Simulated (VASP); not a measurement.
VASP input:

### INCAR
```
SYSTEM = Dy
PREC = Accurate
ENCUT = 400
EDIFF = 1E-6
NELM = 100
ALGO = Normal
LREAL = .FALSE.
LASPH = .TRUE.
ISMEAR = 1
SIGMA = 0.1
GGA = PE
LMAXMIX = 6
LWAVE = .FALSE.
LCHARG = .FALSE.
ISIF = 2
IBRION = 0
NSW = 3
TEBEG = 300
```

POSCAR:
```
Dy
1
    1.7950000000    -3.1090310000     0.0000000000
    1.7950000000     3.1090310000     0.0000000000
    0.0000000000     0.0000000000     5.6500000000
Dy
2
Direct
  0.3333330000   0.6666670000   0.2500000000
  0.6666670000   0.3333330000   0.7500000000
```

KPOINTS:
```
Automatic mesh
0
Gamma
9 9 5
0 0 0
```

POTCAR, in this order: Dy_3 (PBE.64 set). Program: vasp_std.

Output of the run:

File standard output:
```
 POSCAR found type information on POSCAR Dy
 POSCAR found :  1 types and       2 ions
 Reading from existing POTCAR

 -----------------------------------------------------------------------------
|                                                                             |
|     EEEEEEE  RRRRRR   RRRRRR   OOOOOOO  RRRRRR      ###     ###     ###     |
|     E        R     R  R     R  O     O  R     R     ###     ###     ###     |
|     E        R     R  R     R  O     O  R     R     ###     ###     ###     |
|     EEEEE    RRRRRR   RRRRRR   O     O  RRRRRR       #       #       #      |
|     E        R   R    R   R    O     O  R   R                               |
|     E        R    R   R    R   O     O  R    R      ###     ###     ###     |
|     EEEEEEE  R     R  R     R  OOOOOOO  R     R     ###     ###     ###     |
|                                                                             |
|     Fatal error! IBRION=0, but no entry for POTIM on file INCAR. MUST       |
|     be specified!                                                           |
|                                                                             |
|       ---->  I REFUSE TO CONTINUE WITH THIS SICK JOB ... BYE!!! <----       |
|                                                                             |
 -----------------------------------------------------------------------------
```

Problem. From input and log, find the fault in this run and mend it.

Solution. The cause: molecular dynamics (IBRION = 0) was asked for without POTIM. VASP stops with an error: Fatal error! IBRION=0, but no entry for POTIM on file INCAR. MUST be specified! ----> I REFUSE TO CONTINUE WITH THIS SICK JOB ... BYE!!! <---- To mend it, set POTIM to the time step in fs (1 to 2 fs suits most solids). The plain static run on this cell (PBE GGA, plane waves, VASP's PBE PAW potentials (set 64)) converges, and its OSZICAR ends with
```
   1 F= -.90676329E+01 E0= -.90686603E+01  d E =0.308210E-02
```

The crystal is elemental Dy, a metal, in the hcp structure. The cell was not relaxed at this level. The 4f electrons are frozen in the core of the lanthanide potential, so the 4f levels and their magnetism are missing.
